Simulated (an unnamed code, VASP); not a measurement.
# In2O3 (partly crystallised In2O3): VASP beside the unnamed code, part 2 of 2

Aim: how closely do two programs agree when they are given the same cell, functional and k mesh? Of the first pair: The structure shown is the start of the unnamed-code relaxation below; VASP solves that cell, so the two are compared at the walk's first step.

VASP 6.6.1 and the unnamed code.

So far. Step 3 (VASP: single point, revPBE, start cell, pair 1): The run ends at a pressure of 18.72 GPa, with forces up to 1.1 eV/Å.

## 4. Side by side

Known differences besides the potentials themselves: the cutoff is 420 eV in the unnamed code and 520 eV in VASP (PREC = Accurate, projectors in real space); the unnamed code makes its cores anew for this functional, VASP keeps those of its PBE data sets. Total energies have different zeros and are not compared.

Forces on 7 of the 60 atoms, those with the largest forces and the largest differences (eV/Å; atoms numbered as in POSCAR):

```
atom        unnamed x, y, z           VASP x, y, z
 O28   0.375, -0.742, 0.418   0.399, -0.775, 0.442
 O34   0.192, -0.667, 0.559   0.207, -0.695, 0.594
 O40  0.486, -0.625, -0.609  0.509, -0.658, -0.643
 O45  -0.550, -0.512, 0.580  -0.585, -0.542, 0.617
 O47   -0.640, 0.629, 0.469   -0.664, 0.660, 0.491
 O48  0.417, -0.275, -0.682  0.443, -0.282, -0.711
 O53  0.179, -0.770, -0.064  0.186, -0.823, -0.060
```

The forces differ by 18 meV/Å r.m.s., which is 5.5 % of the r.m.s. force of 0.329 eV/Å (both taken over all components).

## 5. The unnamed code: relaxation, revPBE

This run makes the geometry at which the two programs are then compared.

The structure compared here is the end of the unnamed-code relaxation.

This is the run of step 2 again, met here at its other cell.

## 6. VASP: single point, revPBE, relaxed atoms in a fixed cell, pair 2

The same cell, functional, mesh and smearing now go to VASP, with its own data sets.

INCAR reads:

```
SYSTEM = In2O3
PREC = Accurate
ENCUT = 600
EDIFF = 1E-06
NELM = 120
ISMEAR = 0
SIGMA = 0.025
LREAL = Auto
ALGO = Normal
GGA = RE
NBANDS = 312
LORBIT = 11
LWAVE = .FALSE.
LCHARG = .FALSE.
ISIF = 2
LASPH = .TRUE.
GGA_COMPAT = .FALSE.
EFERMI = MIDGAP
KPAR = 8
```

POSCAR reads:

```
In2O3
1.0
    8.9973500000     -0.0766200000     -0.1231900000
   -0.0766200000      9.1822600000      0.0638800000
   -0.1231900000      0.0638800000      9.2164700000
In O
24 36
Direct
    0.5492700000      0.8999600000      0.7323900000
    0.7981000000      0.0291100000      0.2258700000
    0.4331700000      0.4107800000      0.3034900000
    0.8044600000      0.0458100000      0.5613900000
    0.4532700000      0.2951400000      0.6565800000
    0.6954500000      0.5908700000      0.5778700000
    0.1243700000      0.5512400000      0.0833300000
    0.4612000000      0.5511000000      0.9482300000
    0.7799800000      0.3661600000      0.2354800000
    0.0785800000      0.8705100000      0.4013500000
    0.7924300000      0.7006000000      0.2320200000
    0.0839200000      0.2064000000      0.4073600000
    0.1211000000      0.1987200000      0.0790000000
    0.4691400000      0.1905800000      0.0005900000
    0.8122700000      0.3654300000      0.8857700000
    0.4333300000      0.7552700000      0.2590900000
    0.2299000000      0.8856600000      0.9419600000
    0.8306600000      0.7071000000      0.8893800000
    0.3389000000      0.6967400000      0.5808300000
    0.1009600000      0.1857100000      0.7374900000
    0.8228000000      0.0325800000      0.9034000000
    0.4567500000      0.0679400000      0.3671500000
    0.1003400000      0.5347200000      0.7433500000
    0.0658100000      0.5333800000      0.4104800000
    0.0535700000      0.3720600000      0.2367700000
    0.0632300000      0.3662500000      0.9109400000
    0.3233500000      0.7083600000      0.0588900000
    0.0526300000      0.0392300000      0.5648800000
    0.3239600000      0.8584200000      0.7427200000
    0.5772400000      0.3588900000      0.8725600000
    0.3208500000      0.2372700000      0.4257400000
    0.8405500000      0.5258900000      0.0606000000
    0.0689500000      0.6970700000      0.9050000000
    0.3087400000      0.0572300000      0.0980100000
    0.5561700000      0.7583300000      0.5226500000
    0.5637400000      0.4170600000      0.5084500000
    0.8577900000      0.5359600000      0.7313300000
    0.5685300000      0.0850600000      0.5772000000
    0.6041500000      0.6802300000      0.8267300000
    0.7973900000      0.8813100000      0.7276300000
    0.0895700000      0.3671900000      0.5768800000
    0.8254200000      0.5328400000      0.3940700000
    0.3108400000      0.8845900000      0.4021800000
    0.8404800000      0.2046600000      0.0668900000
    0.8386600000      0.8670100000      0.3989800000
    0.3216600000      0.3994200000      0.0834900000
    0.0972500000      0.6955800000      0.5686000000
    0.5804200000      0.9355600000      0.2378300000
    0.5700000000      0.2478600000      0.2149600000
    0.0599100000      0.0375500000      0.9143100000
    0.0471800000      0.0468300000      0.2435800000
    0.8254000000      0.8569500000      0.0647800000
    0.5781900000      0.5857900000      0.1931400000
    0.8547000000      0.1972000000      0.7376000000
    0.3239600000      0.1820000000      0.7977400000
    0.8320300000      0.1973400000      0.3877800000
    0.5926700000      0.0265900000      0.9154400000
    0.0416500000      0.6964200000      0.2416700000
    0.3036800000      0.5799900000      0.3737500000
    0.3357600000      0.5175400000      0.7384700000
```

KPOINTS reads:

```
Automatic mesh
0
Gamma
2 2 2
0 0 0
```

PAW data sets: In_d and O (PBE family, release 64).

Command:

```
$ mpirun -np 8 vasp_std
```

Numbers of over 12 decimals in the logs are rounded to 6 here.

Output:

```text
[banner, memory and clock lines left out]
running    8 mpi-ranks, on    1 nodes
[...]
[... a notice as in an earlier step ...]

 [... a notice as in an earlier step ...]

 LDA part: xc-table for (Slater+PW92), standard interpolation
 POSCAR, INCAR and KPOINTS ok, starting setup
[...]
entering main loop
       N       E                     dE             d eps       ncg     rms          rms(c)
DAV:   1     0.107369279498E+05    0.10737E+05   -0.23143E+05  4992   0.270E+03
DAV:   2     0.275151918079E+04   -0.79854E+04   -0.76879E+04  4992   0.827E+02
DAV:   3     0.125275920124E+03   -0.26262E+04   -0.24644E+04  5008   0.372E+02
DAV:   4    -0.342820908039E+03   -0.46810E+03   -0.45564E+03  6752   0.152E+02
[...]
DAV:  17    -0.302868885319E+03   -0.85390E-05   -0.26817E-05  5072   0.192E-02    0.131E-02
DAV:  18    -0.302868887982E+03   -0.26629E-05   -0.98431E-06  6080   0.163E-02    0.527E-03
DAV:  19    -0.302868887943E+03    0.38970E-07   -0.23000E-06  3784   0.595E-03
   1 F= -.30286889E+03 E0= -.30286889E+03  d E =-.773022-123
```

From OUTCAR (step 6):

```text
  Total       61.3007451     59.4026669     54.4602528      0.9058458     -6.0451338     -3.3612134
  in kB      129.0262675    125.0311783    114.6283482      1.9066311    -12.7238429     -7.0747072
  external PRESSURE =     122.8952647 kB  Pullay stress =       0.0000000 kB

 POSITION                                       TOTAL-FORCE (eV/Angst)
 -----------------------------------------------------------------------------------
      4.78280      8.26837      6.73988         0.006699     -0.003485     -0.006433
      7.15073      0.22057      1.98527        -0.011565      0.008039     -0.014190
      3.82852      3.75809      2.76998        -0.000969      0.004932      0.005801
      7.16534      0.39486      5.07786         0.002409     -0.013127     -0.018596
      3.97473      2.71726      6.01437         0.002793      0.007563      0.007284
      6.14075      5.40915      5.27799         0.010349      0.017620      0.029078
      1.06650      5.05742      0.78790        -0.003739     -0.006878      0.010304
      3.99054      5.08558      8.71772        -0.003949      0.007926      0.016019
      6.96069      3.31746      2.09760         0.008188      0.021257      0.001221
      0.59087      8.01287      3.74496        -0.004847      0.002362      0.008970
      7.04751      6.38720      2.08554        -0.017228      0.011823      0.005156
      0.68906      1.91481      3.75727         0.002242     -0.005008      0.004549
      1.06462      1.82047      0.72588        -0.009986      0.032831      0.002124
      4.20634      1.71405     -0.04018         0.001510      0.009515      0.003516
[...]
-----------------------------------------------------------------------------------
    total drift:                               -0.035217      0.064481      0.016716

  FREE ENERGIE OF THE ION-ELECTRON SYSTEM (eV)
  ---------------------------------------------------
  free  energy   TOTEN  =      -302.8688879431 eV

  energy  without entropy=     -302.8688879431  energy(sigma->0) =     -302.86888794

[... 1 further part left out ...]
```

The run ends at a pressure of 12.29 GPa, with forces up to 0.057 eV/Å.

## 7. Differences

What differs besides the data sets and the points named for the pairs above, as far as they apply: the cutoff is 420 eV in the unnamed code and 600 eV in VASP (PREC = Accurate, projectors in real space). Total energies have different zeros and are not compared.

Compared:

```
              quantity  unnamed  VASP  difference
        pressure (GPa)   11.96  12.29       -0.33
gap on the k mesh (eV)   0.855  0.833      +0.021
```

The largest component of a force difference here is 42 meV/Å. A gap on the mesh is an upper bound, since the band edges may lie between its points.

## 8. Results

```
r.m.s. force difference (single point, revPBE, start cell, pair 1)                    : 5.5 % of the r.m.s. force
r.m.s. force difference (single point, revPBE, relaxed atoms in a fixed cell, pair 2) : 15 meV/Å
```

In words: The r.m.s. force difference is 5.5 % of the r.m.s. force (single point, revPBE, start cell, pair 1), beyond the 3 % picked in this series as the mark of a large difference. What causes the difference of the single point, revPBE, start cell, pair 1 pair stays open here. What causes the difference of the single point, revPBE, relaxed atoms in a fixed cell, pair 2 pair stays open here. How closely two codes agree says nothing of how well the functional describes the real material.

[Lines on the potential files, build, host, timing and source positions are cut from VASP's logs without a mark.]

[Logs are printed without paths, hosts, clocks, repeated set-up lines and the standing remarks that a program may print on its own settings, such as how far it seeks lower states.]

[Hosts, paths, dates, database ids (printed as entryN), source tags and the programs' standing remarks are cut or masked in the printed files.]

[VASP runs that did not converge can be left out without a line of their own.]
